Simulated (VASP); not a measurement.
A run of VASP 6.6.1 is set up as follows.

File INCAR:

```
  ALGO = Normal
  EDIFF = 1E-7
  ENCUT = 520
  GGA = PE
  ISIF = 2
  ISMEAR = 0
  LASPH = T
  LCHARG = F
  LREAL = F
  LWAVE = F
  NBANDS = 28
  NELM = 100
  PREC = Accurate
  SIGMA = 0.1
```

KPOINTS

```
k-points
0
Gamma
  3 3 3
```

File POSCAR:

```
RbSrF3
1.0
    4.5138340000     -0.0619900000     -0.0552620000
   -0.0619900000      4.5448670000     -0.0966050000
   -0.0552620000     -0.0966050000      4.3425610000
F Rb Sr
3 1 1
Direct
    0.0190208867      0.4876858103      0.4594383406
    0.4725096031      0.9687917357      0.4509882420
    0.5112302534      0.5161316040      0.0487586703
    0.0640025163      1.0058208139      1.0074355264
    0.5095915334      0.5174906629      0.5622551377
```

Potentials or basis: VASP PAW PBE potentials, release 64 (F, Rb_sv, Sr_sv).

Command:

```console
$ cat potpaw_PBE.64/F/POTCAR potpaw_PBE.64/Rb_sv/POTCAR potpaw_PBE.64/Sr_sv/POTCAR > POTCAR
$ mpirun -np 1 vasp_std > vasp.out
```

(1) Estimate the band gap on the k mesh.

(2) Estimate the largest force.

## Answers

(1) 5.71 eV, direct.

(2) 2.464 eV/Å.

Caveat: the k mesh is coarse (spacing up to 0.48 Å⁻¹), so the values aren't converged; forces of over 1 eV/Å show positions far from the minimum, so gaps and moduli don't describe the material at rest.

Timing: the PBE single point behind this (5 atoms in its input) needed 28 s on one MPI rank of Intel Xeon 6975P-C (Granite Rapids). The host was shared with other jobs.
